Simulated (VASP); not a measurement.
Consider the following.

```yaml
crystal:
  lattice:
    - [0.00000, 2.45502, 2.45502]
    - [2.45502, 0.00000, 2.45502]
    - [2.45502, 2.45502, 0.00000]
  atoms:
    - { symbol: Eu, position: [0.00000, 0.00000, 0.00000] }
    - { symbol: O, position: [0.50000, 0.50000, 0.50000] }
```

Computed with SCAN meta-GGA, VASP's PBE PAW potentials (set 64) (plane waves; VASP). Settings: 520 eV cut-off, 10×10×10 Γ-centred mesh, tetrahedra with Blöchl corrections, potentials Eu_2 O.

The 4f electrons are frozen in the core of the lanthanide potential, so 4f levels, which can set the real gap, and their magnetism are missing.

Problem. Tabulate the total density of states (states/eV per cell) against energy (eV; zero at the valence-band maximum or, without a gap, the Fermi level).

Solution. 
(E (eV), DOS (states/eV)): (-9.94, 0.00); (-9.70, 0.00); (-9.58, 0.00); (-9.34, 0.00); (-9.10, 0.00); (-8.86, 0.00); (-8.74, 0.00); (-8.50, 0.00); (-8.26, 0.00); (-8.02, 0.00); (-7.90, 0.00); (-7.66, 0.00); (-7.42, 0.00); (-7.18, 0.00); (-7.06, 0.00); (-6.82, 0.00); (-6.58, 0.00); (-6.46, 0.00); (-6.22, 0.00); (-5.98, 0.00); (-5.74, 0.00); (-5.62, 0.00); (-5.38, 0.00); (-5.14, 0.00); (-4.90, 0.00); (-4.78, 0.00); (-4.54, 0.00); (-4.30, 0.00); (-4.06, 0.00); (-3.94, 0.00); (-3.70, 0.00); (-3.46, 0.00); (-3.34, 0.00); (-3.10, 0.00); (-2.86, 0.00); (-2.62, 0.09); (-2.50, 0.31); (-2.26, 0.70); (-2.02, 1.76); (-1.78, 2.07); (-1.66, 2.46); (-1.42, 3.14); (-1.18, 2.73); (-0.94, 2.64); (-0.82, 2.69); (-0.58, 3.34); (-0.34, 4.80); (-0.10, 0.72); (0.02, 0.03); (0.26, 0.00); (0.50, 0.00); (0.62, 0.00); (0.86, 0.00); (1.10, 0.00); (1.34, 0.00); (1.46, 0.00); (1.70, 0.00); (1.94, 0.00); (2.18, 0.00); (2.30, 0.00); (2.54, 0.00); (2.78, 0.00); (3.02, 0.00); (3.14, 0.02); (3.38, 0.11); (3.62, 0.17); (3.74, 0.19); (3.98, 0.23); (4.22, 0.28); (4.46, 0.33); (4.58, 0.35); (4.82, 0.39); (5.06, 0.44); (5.30, 0.49); (5.42, 0.52); (5.66, 0.67); (5.90, 0.95); (6.14, 0.99); (6.26, 0.97); (6.50, 0.89)
Within 2 eV below the valence-band maximum the largest weight inside VASP's projection spheres is O p, then Eu p.

The compound is EuO in the rock salt structure. It was relaxed first, which changed the volume by -13 %.
